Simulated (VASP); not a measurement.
# Si5Br in VASP: further runs

One slab, Si5Br, is run at these levels: PBE, HSE06; tasks: work function.

Everything below comes from runs of VASP 6.6.1. Logs are shortened: lines on timing, memory, paths and dates and some standing lists are left out, and cuts for length are marked.

## (1) The structure

The cell holds a slab with vacuum, 12 atoms: a = 3.867 Å, b = 3.867 Å, c = 31.919 Å, α = 90.00°, β = 90.00°, γ = 120.00°.

The cell was built by a generator and needn't be a form met in nature.

## (2) Work function, PBE

Input file INCAR:

```
PREC = Accurate
ENCUT = 520
EDIFF = 1E-7
ISMEAR = 0
SIGMA = 0.03
LREAL = False
LASPH = True
NELM = 60
ALGO = Fast
ISIF = 2
LWAVE = False
LCHARG = True
LDIPOL = True
IDIPOL = 3
DIPOL = 0.5 0.5 0.500
GGA = PE
LVHAR = True
LVACPOTAV = True
KPAR = 8
```

Input file KPOINTS:

```
regular mesh
0
Gamma
  8 8 1
```

Input file POSCAR:

```
Si5Br                                   
1.0
    3.8668983000      0.0000000000      0.0000000000
   -1.9334491000      3.3488322000      0.0000000000
    0.0000000000      0.0000000000     31.9185258000
  Si              Br            
    10     2
Direct
     0.0000000000000000    0.0000000000000000    0.2900703692562592
     0.6666669999999968    0.3333330000000032    0.3142175012552922
     0.6666669999999968    0.3333330000000032    0.3885418612632650
     0.3333330000000032    0.6666669999999968    0.4133523573137020
     0.3333330000000032    0.6666669999999968    0.4875969120033862
     0.0000000000000000    1.0000000000000000    0.5124062379966117
     1.0000000000000000    0.0000000000000000    0.5866476426862979
     0.6666669999999968    0.3333330000000032    0.6114581387367348
     0.6666669999999968    0.3333330000000032    0.6857824987447078
     0.3333330000000032    0.6666669999999968    0.7099296307437409
     0.3333330000000032    0.6666669999999968    0.7802139747164231
     0.0000000000000000    0.0000000000000000    0.2197860252835771
```

Potentials or basis: VASP PAW PBE potentials, release 64 (Si, Br).

The run is started by

```console
cat potpaw_PBE.64/Si/POTCAR potpaw_PBE.64/Br/POTCAR > POTCAR
mpirun -np 8 vasp_std > vasp.out
```

OUTCAR:

```text
PREC = Accurate
   ENCUT = 520
   EDIFF = 1E-7
   ISMEAR = 0
   LREAL = False
   LASPH = True
   NELM = 60
   ISIF = 2
   GGA = PE

 ion  position               nearest neighbor table
   1  0.000  0.000  0.290-  12 2.24   2 2.36   2 2.36   2 2.36
   2  0.667  0.333  0.314-   1 2.36   1 2.36   1 2.36   3 2.37
   3  0.667  0.333  0.389-   4 2.37   4 2.37   4 2.37   2 2.37
   4  0.333  0.667  0.413-   3 2.37   3 2.37   3 2.37   5 2.37
   5  0.333  0.667  0.488-   6 2.37   6 2.37   6 2.37   4 2.37
   6  0.000  0.000  0.512-   5 2.37   5 2.37   5 2.37   7 2.37
   7  0.000  0.000  0.587-   8 2.37   8 2.37   8 2.37   6 2.37
   8  0.667  0.333  0.611-   7 2.37   7 2.37   7 2.37   9 2.37
   9  0.667  0.333  0.686-  10 2.36  10 2.36  10 2.36   8 2.37
  10  0.333  0.667  0.710-  11 2.24   9 2.36   9 2.36   9 2.36
  11  0.333  0.667  0.780-  10 2.24
  12  0.000  0.000  0.220-   1 2.24

  LATTYP: Found a hexagonal cell.
 ALAT       =     3.8668983000
 C/A-ratio  =     8.2542966801

  Lattice vectors:

 A1 = (   3.8668983000,   0.0000000000,   0.0000000000)
 A2 = (  -1.9334491000,   3.3488322000,   0.0000000000)
 A3 = (   0.0000000000,   0.0000000000,  31.9185258000)

Analysis of symmetry for initial positions (statically):
=====================================================================
 Subroutine PRICEL returns:
 Original cell was already a primitive cell.

 Routine SETGRP: Setting up the symmetry group for a
 hexagonal supercell.

 Subroutine GETGRP returns: Found 12 space group operations
 (whereof  6 operations were pure point group operations)
 out of a pool of 24 trial point group operations.

The static configuration has the point symmetry C_3v.
 The point group associated with its full space group is D_3d.

Analysis of symmetry for dynamics (positions and initial velocities):
=====================================================================
 Subroutine PRICEL returns:
 Original cell was already a primitive cell.

 Routine SETGRP: Setting up the symmetry group for a
 hexagonal supercell.

 Subroutine GETGRP returns: Found 12 space group operations
 (whereof  6 operations were pure point group operations)
 out of a pool of 24 trial point group operations.

The dynamic configuration has the point symmetry C_3v.
 The point group associated with its full space group is D_3d.

 Subroutine INISYM returns: Found 12 space group operations
 (whereof  6 operations are pure point group operations),
 and found     1 'primitive' translations

----------------------------------------------------------------------------------------

[... 118 lines left out ...]
  volume/ion in A,a.u.               =      34.44       232.44
  Fermi-wavevector in a.u.,A,eV,Ry     =   0.830691  1.569779  9.388678  0.690048
  Thomas-Fermi vector in A             =   1.943452
   LORBIT       =      0    0 simple, 1 ext, 2 COOP (PROOUT), +10 PAW based schemes
   GGA     = PE    functional components
   LHFCALC =     F    Hartree Fock is set to
   AEXX    =    0.0000 exact exchange contribution
   IVDW    =     0    specifies the selected vdW correction
   LEPSILON=     F    determine dielectric tensor
   LRPA    =     F    only Hartree local field effects (RPA)
 non-spin polarized calculation
 RMM-DIIS sequential band-by-band and
 Gauss-broadening in eV      SIGMA  =   0.03
  energy-cutoff  :      520.00
  volume of cell :      413.33
 maximum number of plane-waves:     11179
 NGX is ok and might be reduce to    30
   NGX = 15   NGY = 15   NGZ =119

 number of electron      54.0000000 magnetization

 dipolmoment           0.000000      0.000000     -0.000424 electrons x Angstroem

 Free energy of the ion-electron system (eV)
  ---------------------------------------------------
  ext. energy  EPLUGINS =         0.00000000
  ---------------------------------------------------
  free energy    TOTEN  =       -59.24639355 eV

  energy without entropy =      -59.24639355  energy(sigma->0) =      -59.24639355

 E-fermi :   1.1725     XC(G=0):  -6.1473

 val. band max:        1.0119934653   @ k =   0.0000   0.0000   0.0000
 cond. band min:       1.8210691285   @ k =   0.5000  -0.0000   0.0000
 fundamental gap:      0.8090756632
 Fermi energy:         1.1725023712

 k-point     1 :       0.0000    0.0000    0.0000
  band No.  band energies     occupation
      1     -14.1466      2.00000
      2     -14.1406      2.00000
      3     -10.7104      2.00000
      4     -10.3768      2.00000
      5      -9.8590      2.00000
      6      -9.2577      2.00000
[... 359 lines left out ...]
     33       4.4786      0.00000
     34       4.9933      0.00000

------------------------ aborting loop because EDIFF is reached ----------------------------------------

  FORCE on cell =-STRESS in cart. coord.  units (eV):
  Direction    XX          YY          ZZ          XY          YZ          ZX
  --------------------------------------------------------------------------------------
  -------------------------------------------------------------------------------------
  Total        1.4345380      1.4345381     -0.3659308      0.0000000      0.0000000     -0.0000000
  in kB        5.5606261      5.5606262     -1.4184388      0.0000001      0.0000000     -0.0000000
  external PRESSURE =       3.2342712 kB  Pullay stress =       0.0000000 kB

 VOLUME and BASIS-vectors are now :
 -----------------------------------------------------------------------------
  energy-cutoff  :      520.00
  volume of cell :      413.33
      direct lattice vectors                 reciprocal lattice vectors
     3.866898300  0.000000000  0.000000000     0.258605198  0.149305775  0.000000000
    -1.933449100  3.348832200  0.000000000     0.000000000  0.298611558  0.000000000
     0.000000000  0.000000000 31.918525800     0.000000000  0.000000000  0.031329768

 POSITION                                       TOTAL-FORCE (eV/Angst)
 -----------------------------------------------------------------------------------
      0.00000      0.00000      9.25862         0.000000      0.000000      0.001353
      1.93345      1.11628     10.02936         0.000000      0.000000      0.006982
      1.93345      1.11628     12.40168        -0.000000     -0.000000      0.004354
     -0.00000      2.23256     13.19360        -0.000000      0.000000      0.005460
     -0.00000      2.23256     15.56337        -0.000000      0.000000      0.005824
      0.00000      0.00000     16.35525         0.000000      0.000000     -0.005824
      0.00000      0.00000     18.72493         0.000000     -0.000000     -0.005460
      1.93345      1.11628     19.51684        -0.000000      0.000000     -0.004354
      1.93345      1.11628     21.88917        -0.000000      0.000000     -0.006982
     -0.00000      2.23256     22.65991         0.000000     -0.000000     -0.001353
     -0.00000      2.23256     24.90328        -0.000000      0.000000     -0.010069
      0.00000      0.00000      7.01525         0.000000      0.000000      0.010069
 -----------------------------------------------------------------------------------
    total drift:                                0.001278     -0.000738     -0.020518

  FREE ENERGIE OF THE ION-ELECTRON SYSTEM (eV)
  ---------------------------------------------------
  free  energy   TOTEN  =       -59.2463935522 eV

  energy  without entropy=      -59.2463935522  energy(sigma->0) =      -59.24639355

 vacuum level on the upper side and lower side of the slab         6.363         6.368
```

Run time: 86 s. Hardware: 8 MPI ranks of Intel Xeon Platinum 8559C (Emerald Rapids), shared host; peak memory 0.54 GiB.

What came out:

* Free energy: -59.2464 eV
* Largest force: 0.010 eV/Å
* Band gap on the k mesh: 0.81 eV, indirect (least direct gap 1.47 eV)
* Ionisation potential of the upper face: 5.35 eV

Forces in eV/Å, atoms in the order of the input:
```
Si   0.000  0.000  0.001
Si   0.000  0.000  0.007
Si   0.000  0.000  0.004
Si   0.000  0.000  0.005
Si   0.000  0.000  0.006
Si   0.000  0.000 -0.006
Si   0.000  0.000 -0.005
Si   0.000  0.000 -0.004
Si   0.000  0.000 -0.007
Si   0.000  0.000 -0.001
Br   0.000  0.000 -0.010
Br   0.000  0.000  0.010
```

As with any semilocal functional, this PBE gap is likely too small.

## (3) Work function, HSE06

POSCAR is that of step 2.

Input file INCAR.step1:

```
PREC = Accurate
ENCUT = 520
EDIFF = 1E-5
ISMEAR = 0
SIGMA = 0.03
LREAL = False
LASPH = True
NELM = 60
ALGO = Normal
ISIF = 2
LWAVE = True
LDIPOL = True
IDIPOL = 3
DIPOL = 0.5 0.5 0.500
GGA = PE
KPAR = 8
```

Input file INCAR.step2:

```
PREC = Accurate
ENCUT = 520
EDIFF = 1E-7
ISMEAR = 0
SIGMA = 0.03
LREAL = False
LASPH = True
NELM = 60
ALGO = Normal
ISIF = 2
LWAVE = False
LCHARG = True
LDIPOL = True
IDIPOL = 3
DIPOL = 0.5 0.5 0.500
GGA = PE
LHFCALC = True
HFSCREEN = 0.2
PRECFOCK = Fast
LVHAR = True
LVACPOTAV = True
ISTART = 1
KPAR = 8
```

Input file KPOINTS:

```
regular mesh
0
Gamma
  6 6 1
```

Potentials or basis: VASP PAW PBE potentials, release 64 (Si, Br).

The run is started by

```console
cat potpaw_PBE.64/Si/POTCAR potpaw_PBE.64/Br/POTCAR > POTCAR
cp INCAR.step1 INCAR
mpirun -np 8 vasp_std > vasp.out
cp INCAR.step2 INCAR
mpirun -np 8 vasp_std > vasp.out
```

OUTCAR:

```text
PREC = Accurate
   ENCUT = 520
   EDIFF = 1E-7
   ISMEAR = 0
   LREAL = False
   LASPH = True
   NELM = 60
   ISIF = 2
   GGA = PE
   LHFCALC = True
   HFSCREEN = 0.2
   PRECFOCK = Fast
   ISTART = 1

 ion  position               nearest neighbor table
   1  0.000  0.000  0.290-  12 2.24   2 2.36   2 2.36   2 2.36
   2  0.667  0.333  0.314-   1 2.36   1 2.36   1 2.36   3 2.37
   3  0.667  0.333  0.389-   4 2.37   4 2.37   4 2.37   2 2.37
   4  0.333  0.667  0.413-   3 2.37   3 2.37   3 2.37   5 2.37
   5  0.333  0.667  0.488-   6 2.37   6 2.37   6 2.37   4 2.37
   6  0.000  0.000  0.512-   5 2.37   5 2.37   5 2.37   7 2.37
   7  0.000  0.000  0.587-   8 2.37   8 2.37   8 2.37   6 2.37
   8  0.667  0.333  0.611-   7 2.37   7 2.37   7 2.37   9 2.37
   9  0.667  0.333  0.686-  10 2.36  10 2.36  10 2.36   8 2.37
  10  0.333  0.667  0.710-  11 2.24   9 2.36   9 2.36   9 2.36
  11  0.333  0.667  0.780-  10 2.24
  12  0.000  0.000  0.220-   1 2.24

  LATTYP: Found a hexagonal cell.
 ALAT       =     3.8668983000
 C/A-ratio  =     8.2542966801

  Lattice vectors:

 A1 = (   3.8668983000,   0.0000000000,   0.0000000000)
 A2 = (  -1.9334491000,   3.3488322000,   0.0000000000)
 A3 = (   0.0000000000,   0.0000000000,  31.9185258000)

Analysis of symmetry for initial positions (statically):
=====================================================================
 Subroutine PRICEL returns:
 Original cell was already a primitive cell.

 Routine SETGRP: Setting up the symmetry group for a
 hexagonal supercell.

 Subroutine GETGRP returns: Found 12 space group operations
 (whereof  6 operations were pure point group operations)
 out of a pool of 24 trial point group operations.

The static configuration has the point symmetry C_3v.
 The point group associated with its full space group is D_3d.

Analysis of symmetry for dynamics (positions and initial velocities):
[... 155 lines left out ...]
  energy-cutoff  :      520.00
  volume of cell :      413.33
 maximum number of plane-waves:     11193
 NGX is ok and might be reduce to    30
  NGX = 16; NGY = 16; NGZ =140

 number of electron      54.0000000 magnetization

 dipolmoment           0.000000      0.000000      0.000792 electrons x Angstroem

 Free energy of the ion-electron system (eV)
  ---------------------------------------------------
  ext. energy  EPLUGINS =         0.00000000
  ---------------------------------------------------
  free energy    TOTEN  =       -69.39147315 eV

  energy without entropy =      -69.39147315  energy(sigma->0) =      -69.39147315

 E-fermi :   0.7418     XC(G=0):  -5.0991

 val. band max:        0.5472392701   @ k =   0.0000   0.0000   0.0000
 cond. band min:       1.9863257288   @ k =   0.5000  -0.0000   0.0000
 fundamental gap:      1.4390864588
 Fermi energy:         0.7418423006

 k-point     1 :       0.0000    0.0000    0.0000
  band No.  band energies     occupation
      1     -16.0607      2.00000
      2     -16.0538      2.00000
      3     -12.4641      2.00000
      4     -12.0905      2.00000
      5     -11.5094      2.00000
      6     -10.8351      2.00000
[... 248 lines left out ...]
     33       5.0749      0.00000
     34       5.7166      0.00000

------------------------ aborting loop because EDIFF is reached ----------------------------------------

  FORCE on cell =-STRESS in cart. coord.  units (eV):
  Direction    XX          YY          ZZ          XY          YZ          ZX
  --------------------------------------------------------------------------------------
  -------------------------------------------------------------------------------------
  Total       -0.9239680     -0.9239680     -4.0332156     -0.0000000      0.0000000     -0.0000000
  in kB       -3.5815296     -3.5815297    -15.6337463     -0.0000001      0.0000000     -0.0000000
  external PRESSURE =      -7.5989352 kB  Pullay stress =       0.0000000 kB

 VOLUME and BASIS-vectors are now :
 -----------------------------------------------------------------------------
  energy-cutoff  :      520.00
  volume of cell :      413.33
      direct lattice vectors                 reciprocal lattice vectors
     3.866898300  0.000000000  0.000000000     0.258605198  0.149305775  0.000000000
    -1.933449100  3.348832200  0.000000000     0.000000000  0.298611558  0.000000000
     0.000000000  0.000000000 31.918525800     0.000000000  0.000000000  0.031329768

 POSITION                                       TOTAL-FORCE (eV/Angst)
 -----------------------------------------------------------------------------------
      0.00000      0.00000      9.25862        -0.000000     -0.000000     -0.166443
      1.93345      1.11628     10.02936         0.000000     -0.000000     -0.016293
      1.93345      1.11628     12.40168         0.000000      0.000000      0.013094
     -0.00000      2.23256     13.19360        -0.000000     -0.000000     -0.000183
     -0.00000      2.23256     15.56337        -0.000000      0.000000      0.012892
      0.00000      0.00000     16.35525         0.000000     -0.000000     -0.012892
      0.00000      0.00000     18.72493         0.000000      0.000000      0.000183
      1.93345      1.11628     19.51684        -0.000000     -0.000000     -0.013094
      1.93345      1.11628     21.88917        -0.000000      0.000000      0.016293
     -0.00000      2.23256     22.65991        -0.000000     -0.000000      0.166443
     -0.00000      2.23256     24.90328        -0.000000      0.000000     -0.351143
      0.00000      0.00000      7.01525         0.000000     -0.000000      0.351143
 -----------------------------------------------------------------------------------
    total drift:                                0.000067     -0.000005      0.017043

  FREE ENERGIE OF THE ION-ELECTRON SYSTEM (eV)
  ---------------------------------------------------
  free  energy   TOTEN  =       -69.3914731491 eV

  energy  without entropy=      -69.3914731491  energy(sigma->0) =      -69.39147315

 vacuum level on the upper side and lower side of the slab         6.411         6.401
```

Wall time 17 min (8 MPI ranks of Intel Xeon Platinum 8559C (Emerald Rapids), shared host); peak memory 0.73 GiB.

What came out:

| Property | Result |
| --- | --- |
| Free energy | -69.3915 eV |
| Largest force | 0.351 eV/Å |
| Band gap on the k mesh | 1.44 eV, indirect (least direct gap 2.22 eV) |
| Ionisation potential of the upper face | 5.86 eV |

Forces in eV/Å, atoms in the order of the input:
```
Si   0.000  0.000 -0.166
Si   0.000  0.000 -0.016
Si   0.000  0.000  0.013
Si   0.000  0.000  0.000
Si   0.000  0.000  0.013
Si   0.000  0.000 -0.013
Si   0.000  0.000  0.000
Si   0.000  0.000 -0.013
Si   0.000  0.000  0.016
Si   0.000  0.000  0.166
Br   0.000  0.000 -0.351
Br   0.000  0.000  0.351
```

Caveat: the PAW data sets were made with another functional, which shifts forces and pressure a little.

[end of part 1 of 2]
